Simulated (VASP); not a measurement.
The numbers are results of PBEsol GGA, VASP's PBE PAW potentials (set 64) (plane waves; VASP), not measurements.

Input for VASP

POSCAR:
```
MgSe
1.0
  0.0000000000   3.0137680000   3.0137680000
  3.0137680000   0.0000000000   3.0137680000
  3.0137680000   3.0137680000   0.0000000000
Mg Se
1 1
Cart
  0.0000000000   0.0000000000   0.0000000000
  1.5068840000   1.5068840000   1.5068840000
```

### INCAR
```
ALGO = Normal
EDIFF = 1E-6
EDIFFG = -0.01
ENCUT = 400
GGA = PS
IBRION = 2
ISIF = 3
ISMEAR = 0
LASPH = T
LCHARG = F
LMAXMIX = 4
LREAL = F
LWAVE = F
NELM = 100
NSW = 60
PREC = Accurate
SIGMA = 0.05
SYSTEM = MgSe
```

KPOINTS:
```
Automatic mesh
0
Gamma
7 7 7
0 0 0
```

POTCAR, in this order: Mg Se (PBE.64 set). Program: vasp_std.

Output

**OUTCAR**
```
 ion  position               nearest neighbor table
   1  0.000  0.000  0.000-   2 2.61   2 2.61   2 2.61   2 2.61
   2  0.250  0.250  0.250-   1 2.61   1 2.61   1 2.61   1 2.61
  LATTYP: Found a face centered cubic cell.
 ALAT       =     6.0275360000
 Subroutine PRICEL returns:
 Original cell was already a primitive cell.
 Subroutine GETGRP returns: Found 24 space group operations
The static configuration has the point symmetry T_d .
The dynamic configuration has the point symmetry T_d .
 Subroutine INISYM returns: Found 24 space group operations
 Subroutine IBZKPT returns following result:
 Found     20 irreducible k-points:

 Following reciprocal coordinates:
            Coordinates               Weight
  0.000000  0.000000  0.000000      1.000000
  0.142857  0.000000  0.000000      8.000000
  0.285714  0.000000  0.000000      8.000000
  0.428571  0.000000  0.000000      8.000000
  0.142857  0.142857  0.000000      6.000000
  0.285714  0.142857  0.000000     24.000000
  0.428571  0.142857  0.000000     24.000000
 -0.428571  0.142857  0.000000     24.000000
 -0.285714  0.142857  0.000000     24.000000
 -0.142857  0.142857  0.000000     12.000000
  0.285714  0.285714  0.000000      6.000000
  0.428571  0.285714  0.000000     24.000000
 -0.428571  0.285714  0.000000     24.000000
 -0.285714  0.285714  0.000000     12.000000
  0.428571  0.428571  0.000000      6.000000
 -0.428571  0.428571  0.000000     12.000000
  0.428571  0.285714  0.142857     24.000000
 -0.428571  0.285714  0.142857     48.000000
 -0.428571  0.428571  0.142857     24.000000
 -0.285714  0.428571  0.142857     24.000000
   k-points           NKPTS =     20   k-points in BZ     NKDIM =     20   number of bands    NBANDS=      8
   number of dos      NEDOS =    301   number of ions     NIONS =      2
   total plane-waves  NPLWV =  21952
   dimension x,y,z NGX =    28 NGY =   28 NGZ =   28
...
```

**OSZICAR**
```
       N       E                     dE             d eps       ncg     rms          rms(c)
DAV:   1     0.214865891681E+02    0.21487E+02   -0.29047E+03   328   0.626E+02
DAV:   2    -0.708577394950E+01   -0.28572E+02   -0.27894E+02   408   0.918E+01
DAV:   3    -0.835732479376E+01   -0.12716E+01   -0.12716E+01   408   0.268E+01
DAV:   4    -0.836113921486E+01   -0.38144E-02   -0.38144E-02   464   0.172E+00
DAV:   5    -0.836114484011E+01   -0.56252E-05   -0.56252E-05   440   0.626E-02    0.288E+00
DAV:   6    -0.802998345523E+01    0.33116E+00   -0.80867E-01   336   0.393E+00    0.172E+00
DAV:   7    -0.798818683034E+01    0.41797E-01   -0.25296E-01   368   0.232E+00    0.927E-01
DAV:   8    -0.798940704743E+01   -0.12202E-02   -0.92853E-03   336   0.691E-01    0.273E-01
DAV:   9    -0.798928611880E+01    0.12093E-03   -0.27293E-04   464   0.104E-01    0.169E-01
DAV:  10    -0.798936630690E+01   -0.80188E-04   -0.47279E-04   352   0.114E-01    0.311E-02
DAV:  11    -0.798936042376E+01    0.58831E-05   -0.45829E-05   384   0.316E-02    0.206E-02
DAV:  12    -0.798936115191E+01   -0.72816E-06   -0.30287E-06   392   0.104E-02
   1 F= -.79893612E+01 E0= -.79893612E+01  d E =-.798936E+01
       N       E                     dE             d eps       ncg     rms          rms(c)
DAV:   1    -0.807632798058E+01   -0.86968E-01   -0.14376E+00   328   0.719E+00    0.142E+00
DAV:   2    -0.801393280039E+01    0.62395E-01   -0.16152E-01   344   0.197E+00    0.450E-01
DAV:   3    -0.800548170351E+01    0.84511E-02   -0.45348E-02   368   0.108E+00    0.298E-01
DAV:   4    -0.800527872564E+01    0.20298E-03   -0.47034E-04   344   0.168E-01    0.174E-01
DAV:   5    -0.800521060142E+01    0.68124E-04   -0.20127E-04   336   0.102E-01    0.301E-02
DAV:   6    -0.800520916557E+01    0.14358E-05   -0.17272E-06   424   0.116E-02    0.166E-02
DAV:   7    -0.800520856510E+01    0.60047E-06   -0.17287E-06   344   0.797E-03
   2 F= -.80052086E+01 E0= -.80052086E+01  d E =-.158474E-01
       N       E                     dE             d eps       ncg     rms          rms(c)
DAV:   1    -0.800578394151E+01   -0.57478E-03   -0.89204E-03   336   0.556E-01    0.107E-01
DAV:   2    -0.800539482213E+01    0.38912E-03   -0.10204E-03   320   0.158E-01    0.354E-02
DAV:   3    -0.800534132442E+01    0.53498E-04   -0.28539E-04   360   0.853E-02    0.214E-02
DAV:   4    -0.800533955851E+01    0.17659E-05   -0.26047E-06   336   0.126E-02    0.134E-02
DAV:   5    -0.800533847211E+01    0.10864E-05   -0.12033E-06   272   0.813E-03    0.239E-03
DAV:   6    -0.800533849870E+01   -0.26597E-07   -0.20459E-08   168   0.115E-03
   3 F= -.80053385E+01 E0= -.80053385E+01  d E =-.159773E-01
```

File OUTCAR:
```
------------------------ aborting loop because EDIFF is reached ----------------------------------------
  FORCE on cell =-STRESS in cart. coord.  units (eV):
  Direction    XX          YY          ZZ          XY          YZ          ZX
  --------------------------------------------------------------------------------------
  Total        0.0016311      0.0016311      0.0016311     -0.0000000     -0.0000000      0.0000000
  in kB        0.0499779      0.0499779      0.0499779     -0.0000000     -0.0000000      0.0000000
  external PRESSURE =       0.0499779 kB  Pullay stress =       0.0000000 kB
  volume of cell :       52.29
      direct lattice vectors                 reciprocal lattice vectors
     0.000000000  2.967966563  2.967966563    -0.168465510  0.168465510  0.168465510
     2.967966563  0.000000000  2.967966563     0.168465510 -0.168465510  0.168465510
     2.967966563  2.967966563  0.000000000     0.168465510  0.168465510 -0.168465510
 POSITION                                       TOTAL-FORCE (eV/Angst)
 -----------------------------------------------------------------------------------
      0.00000      0.00000      0.00000        -0.000000      0.000000      0.000000
      1.48398      1.48398      1.48398         0.000000     -0.000000     -0.000000
 -----------------------------------------------------------------------------------
    total drift:                               -0.000000     -0.000000     -0.000000
  FREE ENERGIE OF THE ION-ELECTRON SYSTEM (eV)
  ---------------------------------------------------
  free  energy   TOTEN  =        -8.0053384987 eV

  energy  without entropy=       -8.0053384987  energy(sigma->0) =       -8.00533850

 reached required accuracy - stopping structural energy minimisation
```
(Selected blocks of OUTCAR.)

File CONTCAR:
```
MgSe
   1.00000000000000
     0.0000000000000000    2.9679665626430616    2.9679665626430616
     2.9679665626430616    0.0000000000000000    2.9679665626430616
     2.9679665626430616    2.9679665626430616    0.0000000000000000
  Mg              Se
     1     1
Direct
     0.0000000000000000    0.0000000000000000    0.0000000000000000
     0.2500000000000000    0.2500000000000000    0.2500000000000000
```

Energy and stress use the plane-wave basis of the starting cell.

The structure was generated: MgSe was put into the zinc blende type (F-43m), which need not be its known phase. This run relaxes it. Symmetry was kept, so distortions that lower it aren't found.
